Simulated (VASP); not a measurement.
These are PBE GGA, VASP's PBE PAW potentials (set 64) (plane waves; VASP 6.6.1) values and carry that method's errors.

VASP input:

KPOINTS:
```
Automatic
0
G
7 7 1
```

File POSCAR:
```
CdI2
28.6703850
  0.1472577714   0.0000000000   0.0000000000
 -0.0736288683   0.1275289467   0.0000000000
  0.0000000000   0.0000000000   1.0000000000
Cd I
4 8
Cart
  0.0000000000   0.0000000000   0.0000000000
  0.0736289651   0.0425096064   0.7499500000
 -0.0000000620   0.0850193403   0.2500500000
  0.0000000000   0.0000000000   0.5000000000
  0.0000000000   0.0000000000   0.3091700000
  0.0000000000   0.0000000000   0.6908300000
  0.0736289651   0.0425096064   0.4411000000
 -0.0000000620   0.0850193403   0.5589000000
 -0.0000000620   0.0850193403   0.8091300000
  0.0736289651   0.0425096064   0.1908700000
  0.0736289651   0.0425096064   0.9411000000
 -0.0000000620   0.0850193403   0.0589000000
```

### INCAR
```
ALGO = Normal
EDIFF = 1E-6
ENCUT = 300
GGA = PE
ISIF = 2
ISMEAR = 0
LASPH = .TRUE.
LCHARG = .FALSE.
LMAXMIX = 4
LREAL = .FALSE.
LWAVE = .FALSE.
NELM = 100
PREC = Accurate
SIGMA = 0.01
SYSTEM = CdI2
```

POTCAR, in this order: Cd I (PBE.64 set). Program: vasp_std.

Output

**OSZICAR**
```
       N       E                     dE             d eps       ncg     rms          rms(c)
DAV:   1     0.556742601303E+03    0.55674E+03   -0.33345E+04   992   0.924E+02
DAV:   2     0.154123924670E+02   -0.54133E+03   -0.52871E+03  1204   0.249E+02
DAV:   3    -0.224128999204E+02   -0.37825E+02   -0.37690E+02  1138   0.662E+01
DAV:   4    -0.232349836512E+02   -0.82208E+00   -0.82132E+00  1170   0.964E+00
DAV:   5    -0.232453137678E+02   -0.10330E-01   -0.10329E-01  1140   0.127E+00    0.144E+01
DAV:   6    -0.220347774667E+02    0.12105E+01   -0.24263E+00  1060   0.925E+00    0.120E+01
DAV:   7    -0.220255619899E+02    0.92155E-02   -0.20726E+00  1064   0.524E+00    0.156E+00
DAV:   8    -0.219290946356E+02    0.96467E-01   -0.47428E-01  1052   0.384E+00    0.197E+00
DAV:   9    -0.219296782096E+02   -0.58357E-03   -0.27938E-02  1104   0.562E-01    0.118E+00
DAV:  10    -0.219290806338E+02    0.59758E-03   -0.41195E-03  1088   0.309E-01    0.465E-01
DAV:  11    -0.219283788887E+02    0.70175E-03   -0.14932E-03  1088   0.193E-01    0.217E-01
DAV:  12    -0.219283505083E+02    0.28380E-04   -0.49722E-04  1100   0.800E-02    0.324E-02
DAV:  13    -0.219283547729E+02   -0.42646E-05   -0.19264E-05  1184   0.173E-02    0.300E-02
DAV:  14    -0.219283549696E+02   -0.19663E-06   -0.93875E-06  1052   0.177E-02
   1 F= -.21928355E+02 E0= -.21928355E+02  d E =-.106251E-40
```

File OUTCAR:
```
------------------------ aborting loop because EDIFF is reached ----------------------------------------
  FORCE on cell =-STRESS in cart. coord.  units (eV):
  Direction    XX          YY          ZZ          XY          YZ          ZX
  --------------------------------------------------------------------------------------
  Total        6.8288188      6.8288162      6.0726232      0.0000009      0.0000000      0.0000000
  in kB       24.7211459     24.7211365     21.9836270      0.0000034      0.0000000      0.0000000
  external PRESSURE =      23.8086365 kB  Pullay stress =       0.0000000 kB
  volume of cell :      442.58
      direct lattice vectors                 reciprocal lattice vectors
     4.221937000  0.000000000  0.000000000     0.236858106  0.136750085  0.000000000
    -2.110968000  3.656304000  0.000000000     0.000000000  0.273500234  0.000000000
     0.000000000  0.000000000 28.670385000     0.000000000  0.000000000  0.034879197
  FREE ENERGIE OF THE ION-ELECTRON SYSTEM (eV)
  ---------------------------------------------------
  free  energy   TOTEN  =       -21.9283549696 eV

  energy  without entropy=      -21.9283549696  energy(sigma->0) =      -21.92835497
```
(Selected blocks of OUTCAR.)

At this cut-off the stress carries a Pulay error, which pulls relaxed volumes low.

The structure comes from a computed database's CdI2 entry; how it stands against other phases isn't given here. The cell was not relaxed at this level. The run is one of a series of settings (KPOINTS 7×7×1 Γ-centred mesh against the base run), some of them coarse on purpose.
